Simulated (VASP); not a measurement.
# Si (a cell with a defect) in VASP: further runs

The runs below take Si (a cell with a defect) through single point, with PBE+D3(BJ).

Everything below comes from runs of VASP 6.6.1. Logs are shortened: lines on timing, memory, paths and dates and some standing lists are left out, and cuts for length are marked.

## 1. The cell of the first run

The cell holds a defect, 17 atoms: a = 7.679 Å, b = 7.679 Å, c = 7.679 Å, α = 60.00°, β = 60.00°, γ = 60.00°.

## 2. Single point, PBE+D3(BJ)

Input file INCAR:

```
PREC = Accurate
ENCUT = 400
EDIFF = 1E-6
ISMEAR = 0
SIGMA = 0.05
LREAL = False
LASPH = True
NELM = 120
ALGO = Normal
ISIF = 2
LWAVE = False
LCHARG = False
GGA = PE
IVDW = 12
NBANDS = 48
GGA_COMPAT = False
```

Input file KPOINTS:

```
Automatic mesh
0
Gamma
  2 2 2
```

Input file POSCAR:

```
Si
1.0
    0.0000000000      5.4300000000      5.4300000000
    5.4300000000      0.0000000000      5.4300000000
    5.4300000000      5.4300000000      0.0000000000
Si
17
Direct
   -0.0047586556     -0.0030231123     -0.0026089319
    0.0811493554      0.1396414365      0.1400885820
   -0.0046440147     -0.0031184162      0.5113353591
    0.1340533149      0.1152674954      0.6258223757
   -0.0046913444      0.5108979742     -0.0026688766
    0.1340269797      0.6253978821      0.1156903315
    0.0332626151      0.4889259669      0.4893502762
    0.1341052486      0.6253223757      0.6257746777
    0.4544188766      0.0152724678      0.0157124309
    0.6169151934      0.1178212707      0.1181625230
    0.5056320442     -0.0181416206      0.5067604052
    0.6170402394      0.1175833333      0.6482279006
    0.5056119705      0.5063749540     -0.0177558011
    0.6169936464      0.6477934622      0.1179943831
    0.5056878453      0.5062230203      0.5066283610
    0.6591856354      0.6136141805      0.6140149171
    0.6775481584      0.2742137201      0.2746767035
```

Potentials or basis: VASP PAW PBE potentials, release 64 (Si).

On the command line:

```bash
cat potpaw_PBE.64/Si/POTCAR > POTCAR
mpirun -np 1 vasp_std > vasp.out
```

OUTCAR:

```text
PREC = Accurate
   ENCUT = 400
   EDIFF = 1E-6
   ISMEAR = 0
   LREAL = False
   LASPH = True
   NELM = 120
   ISIF = 2
   GGA = PE
   IVDW = 12
 IVDW          = 12

 ion  position               nearest neighbor table
   1  0.995  0.997  0.997-   4 2.33   6 2.33   2 2.34  10 2.37  17 3.03
   2  0.081  0.140  0.140-   9 2.34   3 2.34   5 2.34   1 2.34  17 2.53
   3  0.995  0.997  0.511-   8 2.33   4 2.33   2 2.34  12 2.37  17 3.03
   4  0.134  0.115  0.626-  11 2.33   3 2.33   1 2.33   7 2.35
   5  0.995  0.511  0.997-   8 2.33   6 2.33   2 2.34  14 2.37  17 3.03
   6  0.134  0.625  0.116-  13 2.33   5 2.33   1 2.33   7 2.35
   7  0.033  0.489  0.489-  16 2.35   4 2.35   8 2.35   6 2.35
   8  0.134  0.625  0.626-  15 2.33   5 2.33   3 2.33   7 2.35
   9  0.454  0.015  0.016-  14 2.32  10 2.32  12 2.32   2 2.34
  10  0.617  0.118  0.118-   9 2.32   1 2.37  17 2.38  13 2.44  11 2.44
  11  0.506  0.982  0.507-  16 2.32   4 2.33  12 2.44  10 2.44  17 2.56
  12  0.617  0.118  0.648-   9 2.32   3 2.37  17 2.38  11 2.44  15 2.44
  13  0.506  0.506  0.982-  16 2.32   6 2.33  14 2.44  10 2.44  17 2.56
  14  0.617  0.648  0.118-   9 2.32   5 2.37  17 2.38  13 2.44  15 2.44
  15  0.506  0.506  0.507-  16 2.32   8 2.33  14 2.44  12 2.44  17 2.56
  16  0.659  0.614  0.614-  13 2.32  11 2.32  15 2.32   7 2.35
  17  0.678  0.274  0.275-  10 2.38  12 2.38  14 2.38   2 2.53  15 2.56  11 2.56  13 2.56   5 3.03
                             3 3.03   1 3.03

  LATTYP: Found a face centered cubic cell.
 ALAT       =    10.8600000000

  Lattice vectors:

 A1 = (   0.0000000000,   5.4300000000,   5.4300000000)
 A2 = (   5.4300000000,   0.0000000000,   5.4300000000)
 A3 = (   5.4300000000,   5.4300000000,   0.0000000000)

Analysis of symmetry for initial positions (statically):
=====================================================================
 Subroutine PRICEL returns:
 Original cell was already a primitive cell.

 Routine SETGRP: Setting up the symmetry group for a
 face centered cubic supercell.

 Subroutine GETGRP returns: Found  1 space group operations
 (whereof  1 operations were pure point group operations)
 out of a pool of 48 trial point group operations.

The static configuration has the point symmetry C_1 .

Analysis of symmetry for dynamics (positions and initial velocities):
=====================================================================
 Subroutine PRICEL returns:
 Original cell was already a primitive cell.

 Routine SETGRP: Setting up the symmetry group for a
 face centered cubic supercell.

 Subroutine GETGRP returns: Found  1 space group operations
 (whereof  1 operations were pure point group operations)
 out of a pool of 48 trial point group operations.

The dynamic configuration has the point symmetry C_1 .

 Subroutine INISYM returns: Found  1 space group operations
 (whereof  1 operations are pure point group operations),
 and found     1 'primitive' translations

----------------------------------------------------------------------------------------

                                     Primitive cell

  volume of cell :     320.2060

  direct lattice vectors                    reciprocal lattice vectors
     0.000000000  5.430000000  5.430000000    -0.092081031  0.092081031  0.092081031
     5.430000000  0.000000000  5.430000000     0.092081031 -0.092081031  0.092081031
     5.430000000  5.430000000  0.000000000     0.092081031  0.092081031 -0.092081031

  length of vectors
     7.679179644  7.679179644  7.679179644     0.159489025  0.159489025  0.159489025

  position of ions in fractional coordinates (direct lattice)
     0.995241344  0.996976888  0.997391068
     0.081149355  0.139641436  0.140088582
     0.995355985  0.996881584  0.511335359
     0.134053315  0.115267495  0.625822376
     0.995308656  0.510897974  0.997331123
     0.134026980  0.625397882  0.115690331
[... 9 lines left out ...]
     0.659185635  0.613614181  0.614014917
     0.677548158  0.274213720  0.274676703

  ion indices of the primitive-cell ions
   primitive index   ion index
                 1           1
                 2           2
                 3           3
                 4           4
                 5           5
                 6           6
[... 9 lines left out ...]
                16          16
                17          17

----------------------------------------------------------------------------------------

 KPOINTS: Automatic mesh

Automatic generation of k-mesh.
 Grid dimensions read from file:
 generate k-points for:    2    2    2

 Generating k-lattice:

  Cartesian coordinates                     Fractional coordinates (reciprocal lattice)
    -0.046040516  0.046040516  0.046040516     0.500000000  0.000000000  0.000000000
     0.046040516 -0.046040516  0.046040516     0.000000000  0.500000000  0.000000000
     0.046040516  0.046040516 -0.046040516     0.000000000  0.000000000  0.500000000

  Length of vectors
     0.079744512  0.079744512  0.079744512

  Shift w.r.t. Gamma in fractional coordinates (k-lattice)
     0.000000000  0.000000000  0.000000000

 Subroutine IBZKPT returns following result:
 ===========================================

 Found      8 irreducible k-points:

 Following reciprocal coordinates:
            Coordinates               Weight
  0.000000  0.000000  0.000000      1.000000
  0.500000  0.000000  0.000000      1.000000
  0.000000  0.500000  0.000000      1.000000
  0.000000  0.000000  0.500000      1.000000
  0.500000  0.500000  0.500000      1.000000
  0.500000  0.500000  0.000000      1.000000
  0.000000  0.500000  0.500000      1.000000
  0.500000  0.000000  0.500000      1.000000
   k-points           NKPTS =      8   k-points in BZ     NKDIM =      8   number of bands    NBANDS=     48
   number of dos      NEDOS =    301   number of ions     NIONS =     17
   total plane-waves  NPLWV = 125000
   dimension x,y,z NGX =    50 NGY =   50 NGZ =   50
   dimension x,y,z NGXF=   100 NGYF=  100 NGZF=  100
   ions per type =              17
   NGX,Y,Z   is equivalent  to a cutoff of  10.82, 10.82, 10.82 a.u.
   NGXF,Y,Z  is equivalent  to a cutoff of  21.65, 21.65, 21.65 a.u.
 SYSTEM =  unknown system
   PREC   = accura    normal or accurate (medium, high low for compatibility)
   ISTART =      0    job   : 0-new  1-cont  2-samecut
   ICHARG =      2    charge: 1-file 2-atom 10-const
   ISPIN  =      1    spin polarized calculation?
   LNONCOLLINEAR =      F non collinear calculations
   LSORBIT =      F    spin-orbit coupling
   LASPH  =      T    aspherical Exc in radial PAW
   ENCUT  =  400.0 eV  29.40 Ry    5.42 a.u.  12.52 12.52 12.52*2*pi/ulx,y,z
   NELM   =    120;   NELMIN=  2; NELMDL= -5     # of ELM steps
   EDIFF  = 0.1E-05   stopping-criterion for ELM
   LREAL  =      F    real-space projection
   EDIFFG = 0.1E-04   stopping-criterion for IOM
   NSW    =      0    number of steps for IOM
   IBRION =     -1    ionic relax: 0-MD 1-quasi-New 2-CG
   NFREE  =      0    steps in history (QN), initial steepest desc. (CG)
   ISIF   =      2    stress and relaxation
   ISYM   =      2    0-nonsym 1-usesym 2-fastsym
   POTIM  = 0.5000    time-step for ionic-motion
   TEBEG  =    0.0;   TEEND  =   0.0 temperature during run
   PSTRESS=    0.0 pullay stress
   NELECT =      68.0000    total number of electrons
   NUPDOWN=      -1.0000    fix difference up-down
   EMIN   =  10.00;   EMAX   =-10.00  energy-range for DOS
   EFERMI =   0.00;   METHOD = LEGACY
   ISMEAR =     0;   SIGMA  =   0.05  broadening in eV -4-tet -1-fermi 0-gaus
   EFERMI_NEDOS =   21; number of points for ismear=-14 and -15
   IALGO  =     38    algorithm
   IMIX   =      4    mixing-type and parameters
     AMIX     =   0.40;   BMIX     =  1.00
     AMIX_MAG =   1.60;   BMIX_MAG =  1.00
  volume/ion in A,a.u.               =      18.84       127.11
  Fermi-wavevector in a.u.,A,eV,Ry     =   0.976715  1.845724 12.979587  0.953973
  Thomas-Fermi vector in A             =   2.107356
   LORBIT       =      0    0 simple, 1 ext, 2 COOP (PROOUT), +10 PAW based schemes
   GGA     = PE    functional components
   LHFCALC =     F    Hartree Fock is set to
   AEXX    =    0.0000 exact exchange contribution
   IVDW    =    12    specifies the selected vdW correction
   LEPSILON=     F    determine dielectric tensor
   LRPA    =     F    only Hartree local field effects (RPA)
 non-spin polarized calculation
 Gauss-broadening in eV      SIGMA  =   0.05
  energy-cutoff  :      400.00
  volume of cell :      320.21
 maximum number of plane-waves:      5817
   NGX = 25   NGY = 25   NGZ = 25

 number of electron      67.9999996 magnetization

 Free energy of the ion-electron system (eV)
  ---------------------------------------------------
  ext. energy  EPLUGINS =         0.00000000
  ---------------------------------------------------
  free energy    TOTEN  =       -87.78919493 eV

  energy without entropy =      -87.77929089  energy(sigma->0) =      -87.78424291

 E-fermi :   6.8536     XC(G=0):  -9.6871

 val. band max:        6.7617170600   @ k =   0.0000   0.0000   0.0000
 cond. band min:       6.8683753001   @ k =   0.5000   0.0000   0.5000
 fundamental gap:      0.1066582401
 Fermi energy:         6.8536177996

 k-point     1 :       0.0000    0.0000    0.0000
  band No.  band energies     occupation
      1      -6.2741      2.00000
      2      -3.8341      2.00000
      3      -3.6210      2.00000
      4      -3.6209      2.00000
      5      -3.4903      2.00000
      6      -2.7115      2.00000
[... 38 lines left out ...]
     45       8.2838      0.00000
     46       8.8763      0.00000

 k-point     2 :       0.5000    0.0000    0.0000
  band No.  band energies     occupation
      1      -5.8843      2.00000
      2      -4.8884      2.00000
      3      -3.4860      2.00000
      4      -3.4115      2.00000
      5      -3.4113      2.00000
      6      -2.9956      2.00000
[... 286 lines left out ...]
 k-point     8 :       0.5000    0.0000    0.5000
  band No.  band energies     occupation
      1      -5.7115      2.00000
      2      -4.7083      2.00000
      3      -4.0243      2.00000
      4      -3.8699      2.00000
      5      -3.8201      2.00000
      6      -3.6328      2.00000
[... 38 lines left out ...]
     45      10.1747      0.00000
     46      10.4039      0.00000
 [bands above 46 left out]

------------------------ aborting loop because EDIFF is reached ----------------------------------------

 Edisp (eV)   -5.64474

 E8    (eV) :    -2.3352

  FORCE on cell =-STRESS in cart. coord.  units (eV):
  Direction    XX          YY          ZZ          XY          YZ          ZX
  --------------------------------------------------------------------------------------
  -------------------------------------------------------------------------------------
  Total       3.85236     3.83419     3.83834     1.00324    -1.00238     1.00121
  in kB      19.27559    19.18467    19.20545     5.01980    -5.01549     5.00965
  external pressure =       19.22 kB  Pullay stress =        0.00 kB

 VOLUME and BASIS-vectors are now :
 -----------------------------------------------------------------------------
  energy-cutoff  :      400.00
  volume of cell :      320.21
      direct lattice vectors                 reciprocal lattice vectors
     0.000000000  5.430000000  5.430000000    -0.092081031  0.092081031  0.092081031
     5.430000000  0.000000000  5.430000000     0.092081031 -0.092081031  0.092081031
     5.430000000  5.430000000  0.000000000     0.092081031  0.092081031 -0.092081031

 POSITION                                       TOTAL-FORCE (eV/Angst)
 -----------------------------------------------------------------------------------
     10.82942     10.81999     10.81775         0.021835     -0.018374     -0.018336
      1.51893      1.20132      1.19889        -0.023395      0.023301      0.023484
      8.18962      8.18133     10.81785         0.018287     -0.021020     -0.018065
      4.02412      4.12612      1.35381         0.029685     -0.029331     -0.010718
      8.18968     10.82003      8.17870         0.018160     -0.018004     -0.020990
      4.02411      1.35596      4.12368         0.029731     -0.010867     -0.029116
[... 9 lines left out ...]
      6.66603      6.91348      6.91130         0.052446     -0.053228     -0.052867
      2.98048      5.17058      5.16807        -0.307121      0.306557      0.306951
 -----------------------------------------------------------------------------------
    total drift:                               -0.000030      0.000082      0.000068

  FREE ENERGIE OF THE ION-ELECTRON SYSTEM (eV)
  ---------------------------------------------------
  free  energy   TOTEN  =       -93.4339391714 eV

  energy  without entropy=      -93.4240351284  energy(sigma->0) =      -93.42898715
```

Wall time 94 s (1 thread of AMD EPYC 9R45 (Zen 5), shared host); peak memory 0.31 GiB.

Results:

```
Free energy                : -93.4339 eV
Pressure                   : 1.9 GPa
Largest force              : 0.532 eV/Å
Band gap on the k mesh     : zero (band 34 reaches 6.87 eV, above the bottom of band 35 at 6.76 eV)
Dispersion energy per atom : -0.332 eV
```

Forces in eV/Å, atoms in the order of the input:
```
Si   0.022 -0.018 -0.018
Si  -0.023  0.023  0.023
Si   0.018 -0.021 -0.018
Si   0.030 -0.029 -0.011
Si   0.018 -0.018 -0.021
Si   0.030 -0.011 -0.029
Si   0.066 -0.066 -0.066
Si   0.010 -0.030 -0.030
Si  -0.013  0.013  0.013
Si   0.059  0.011  0.011
Si   0.050 -0.050  0.041
Si  -0.013 -0.063  0.012
Si   0.050  0.041 -0.051
Si  -0.013  0.013 -0.063
Si  -0.036 -0.049 -0.049
Si   0.052 -0.053 -0.053
Si  -0.307  0.307  0.307
```

Stress tensor (GPa, compression positive):
```
 1.93  0.50  0.50
 0.50  1.92 -0.50
 0.50 -0.50  1.92
```

Caveat: the k points lie up to 0.50 Å⁻¹ apart.

## 3. Single point, PBE+D3(BJ)

Input file INCAR:

```
PREC = Accurate ; ENCUT = 400
EDIFF = 1E-6 ; ISMEAR = 0
SIGMA = 0.05 ; LREAL = F
LASPH = T ; NELM = 120
ALGO = Normal ; ISIF = 2
LWAVE = F ; LCHARG = F
GGA = PE ; IVDW = 12
NBANDS = 48 ; GGA_COMPAT = F
```

KPOINTS is that of step 2.

Input file POSCAR:

```
Si
1.0
    0.0000000000      5.4300000000      5.4300000000
    5.4300000000      0.0000000000      5.4300000000
    5.4300000000      5.4300000000      0.0000000000
Si
17
Direct
   -0.0085786372     -0.0011462247     -0.0005020258
    0.0901699816      0.1362114180      0.1368732965
   -0.0086135359     -0.0011087477      0.5103492634
    0.1308720074      0.1135095764      0.6278596685
   -0.0086225599      0.5096868324     -0.0004511050
    0.1308666667      0.6272171271      0.1141379374
    0.0441075506      0.4849430939      0.4855683241
    0.1308227440      0.6272776243      0.6279396869
    0.4644049724      0.0115594843      0.0121337017
    0.6196787293      0.1182006446      0.1187728361
    0.5088286372     -0.0227485267      0.5070190608
    0.6196665746      0.1182140884      0.6435663904
    0.5088181400      0.5064477901     -0.0221816759
    0.6196630755      0.6429894107      0.1187905157
    0.5087761510      0.5065744936      0.5071606814
    0.6707976980      0.6094641805      0.6100334254
    0.4479738490      0.3504497238      0.3510053407
```

Potentials or basis: VASP PAW PBE potentials, release 64 (Si).

On the command line:

```bash
cat potpaw_PBE.64/Si/POTCAR > POTCAR
mpirun -np 1 vasp_std > vasp.out
```

Run time: 88 s. Hardware: 1 thread of AMD EPYC 9R45 (Zen 5), shared host; peak memory 0.31 GiB.

The run converged. Its results:

| Property | Result |
| --- | --- |
| Free energy | -93.4312 eV |
| Pressure | 1.9 GPa |
| Largest force | 0.537 eV/Å |
| Band gap on the k mesh | zero (band 34 reaches 6.87 eV, above the bottom of band 35 at 6.76 eV) |
| Dispersion energy per atom | -0.332 eV |

Forces on the atoms (eV/Å):
```
Si  -0.006  0.025  0.025
Si  -0.084  0.084  0.084
Si  -0.024  0.006  0.026
Si  -0.001  0.002  0.010
Si  -0.024  0.025  0.006
Si  -0.001  0.010  0.002
Si   0.024 -0.024 -0.024
Si  -0.009  0.001  0.002
Si  -0.074  0.073  0.072
Si   0.014  0.036  0.036
Si  -0.011  0.011  0.041
Si  -0.036 -0.014  0.035
Si  -0.011  0.042  0.011
Si  -0.036  0.035 -0.014
Si  -0.042  0.012  0.012
Si   0.013 -0.013 -0.013
Si   0.308 -0.311 -0.312
```

Stress tensor (GPa, compression positive):
```
 1.91  0.50  0.50
 0.50  1.92 -0.49
 0.50 -0.49  1.92
```

Levels at points of the mesh, in eV from the Fermi level:
| k point | band 32 | band 33 | band 34 | band 35 | band 36 | band 37 |
| --- | --- | --- | --- | --- | --- | --- |
| (0.00, 0.00, 0.00) | -0.74 | -0.74 | -0.44 | -0.09 | -0.09 | 0.14 |
| (0.50, 0.00, 0.00) | -1.35 | -1.35 | -0.29 | 0.42 | 0.42 | 1.13 |
| (0.00, 0.50, 0.00) | -1.41 | -1.15 | -0.18 | 0.22 | 0.80 | 0.85 |
| (0.00, 0.00, 0.50) | -1.41 | -1.15 | -0.18 | 0.22 | 0.81 | 0.85 |
| (0.50, 0.50, 0.50) | -1.41 | -1.15 | -0.18 | 0.22 | 0.81 | 0.85 |
| (0.50, 0.50, 0.00) | -1.80 | -0.87 | 0.02 | 0.52 | 1.19 | 1.29 |
| (0.00, 0.50, 0.50) | -1.80 | -0.86 | 0.01 | 0.52 | 1.19 | 1.29 |
| (0.50, 0.00, 0.50) | -1.80 | -0.87 | 0.01 | 0.52 | 1.19 | 1.29 |

Caveat: the k points lie up to 0.50 Å⁻¹ apart.

(Part 1 of 2 ends here.)
